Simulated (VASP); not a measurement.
Level of theory: optB86b-vdW, VASP's PBE PAW potentials (set 64) (plane waves; VASP).

A VASP calculation is set up with these files.

### INCAR
```
SYSTEM = Gd
PREC = Accurate
ENCUT = 520
EDIFF = 1E-7
NELM = 100
ALGO = Normal
LREAL = .FALSE.
LASPH = .TRUE.
ISMEAR = 0
SIGMA = 0.05
GGA = MK
PARAM1 = 0.1234
PARAM2 = 1.0
LUSE_VDW = .TRUE.
AGGAC = 0.0
LMAXMIX = 6
LWAVE = .FALSE.
LCHARG = .FALSE.
LORBIT = 11
ICHARG = 11
```

File KPOINTS:
```
k-points along high-symmetry lines
10
Line-mode
Reciprocal
  0.000000   0.000000   0.000000 ! GAMMA
  0.000000   0.500000   0.000000 ! M

  0.000000   0.500000   0.000000 ! M
 -0.333333   0.666667   0.000000 ! K

 -0.333333   0.666667   0.000000 ! K
  0.000000   0.000000   0.000000 ! GAMMA

  0.000000   0.000000   0.000000 ! GAMMA
  0.000000   0.000000   0.500000 ! A

  0.000000   0.000000   0.500000 ! A
  0.000000   0.500000   0.500000 ! L

  0.000000   0.500000   0.500000 ! L
 -0.333333   0.666667   0.500000 ! H

 -0.333333   0.666667   0.500000 ! H
  0.000000   0.000000   0.500000 ! A

  0.000000   0.500000   0.500000 ! L
  0.000000   0.500000   0.000000 ! M

 -0.333333   0.666667   0.500000 ! H
 -0.333333   0.666667   0.000000 ! K
```

File POSCAR:
```
Gd
1
    1.7943321396    -3.1078742229    -0.0000000000
    1.7943321396     3.1078742229    -0.0000000000
   -0.0000000000    -0.0000000000     5.6453190152
Gd
2
Direct
  0.3333330000   0.6666670000   0.2500000000
  0.6666670000   0.3333330000   0.7500000000
```

POTCAR, in this order: Gd_3 (PBE.64 set). Program: vasp_std. Read from the step before: CHGCAR.

The run wrote:

### OSZICAR
```
       N       E                     dE             d eps       ncg     rms          rms(c)
DAV:   1     0.452551021073E+02    0.45255E+02   -0.89260E+03  2340   0.123E+03
DAV:   2    -0.269908267754E+01   -0.47954E+02   -0.46662E+02  2565   0.240E+02
DAV:   3    -0.458422531435E+01   -0.18851E+01   -0.17341E+01  3163   0.281E+01
DAV:   4    -0.462047522619E+01   -0.36250E-01   -0.35982E-01  2822   0.393E+00
DAV:   5    -0.462170537303E+01   -0.12301E-02   -0.12282E-02  3422   0.529E-01
DAV:   6    -0.462172470029E+01   -0.19327E-04   -0.19327E-04  3151   0.549E-02
DAV:   7    -0.462172513165E+01   -0.43136E-06   -0.43109E-06  3385   0.654E-03
DAV:   8    -0.462172514711E+01   -0.15459E-07   -0.15494E-07  2236   0.773E-04
   1 F= -.46217251E+01 E0= -.46198958E+01  d E =-.365874E-02
```

### OUTCAR
```
 val. band max:        3.4313761552   @ k =  -0.1852   0.5926   0.0000

 cond. band min:       3.4367649656   @ k =   0.0000   0.3333   0.5000



 k-point     1 :       0.0000    0.0000    0.0000
  band No.  band energies     occupation
      1     -18.8893      2.00000
      2     -18.1431      2.00000
      3     -18.1431      2.00000
      4     -18.0064      2.00000
      5     -18.0064      2.00000
      6     -17.9575      2.00000
      7      -1.4021      2.00000
      8       1.2270      2.00000
      9       5.0823      0.00000
     10       5.0823      0.00000
     11       5.1005      0.00000
     12       5.4146      0.00000
     13       5.8065      0.00000

 k-point     2 :       0.0000    0.0556    0.0000
  band No.  band energies     occupation
      1     -18.8807      2.00000
      2     -18.1615      2.00000
      3     -18.1494      2.00000
      4     -18.0260      2.00000
      5     -18.0087      2.00000
      6     -17.9614      2.00000
      7      -1.3231      2.00000
      8       1.3029      2.00000
      9       4.8561      0.00000
     10       4.9695      0.00000
     11       5.1566      0.00000
     12       5.5889      0.00000
     13       5.7232      0.00000

 k-point     3 :       0.0000    0.1111    0.0000
  band No.  band energies     occupation
      1     -18.8557      2.00000
      2     -18.2145      2.00000
      3     -18.1670      2.00000
      4     -18.0816      2.00000
      5     -18.0154      2.00000
      6     -17.9734      2.00000
      7      -1.0923      2.00000
      8       1.5188      2.00000
      9       4.4768      0.00000
     10       4.6160      0.00000
     11       5.3780      0.00000
     12       5.4782      0.00000
     13       5.8813      0.00000

 k-point     4 :       0.0000    0.1667    0.0000
  band No.  band energies     occupation
      1     -18.8155      2.00000
      2     -18.2955      2.00000
      3     -18.1931      2.00000
      4     -18.1642      2.00000
...
```

The 4f electrons are frozen in the core of the lanthanide potential, so 4f levels and their magnetism are missing. The run is not spin-polarized, while real Gd is ferromagnetic at low temperature. Gd is a metal: band 9 is filled at some k-points and empty at others, so the small distance between the printed band edges only reflects the spacing of the k-points and is no gap. The density is held fixed in this step, so its total energy and stress have no physical meaning.

The compound is Gd in the hcp structure. It was relaxed first.
